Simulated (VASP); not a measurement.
Relaxed, unreconstructed slabs of KBr (rock salt). Method: PBEsol GGA, VASP's PBE PAW potentials (set 64) (plane waves; VASP).

Slab and bulk use different k-meshes, so the surface energy is good to a few per cent at best.

Problem. Order the faces (100) [8 atoms], (110) [8 atoms] by surface energy, lowest first.

Solution. (100) [8 atoms] (0.12 J/m²), (110) [8 atoms] (0.23 J/m²)

Runs of the series that failed, ran out of time, didn't relax or are held back are left out, and each face is given by its thickest slab.

The cell is a thin slab with vacuum, built from KBr (rock salt).
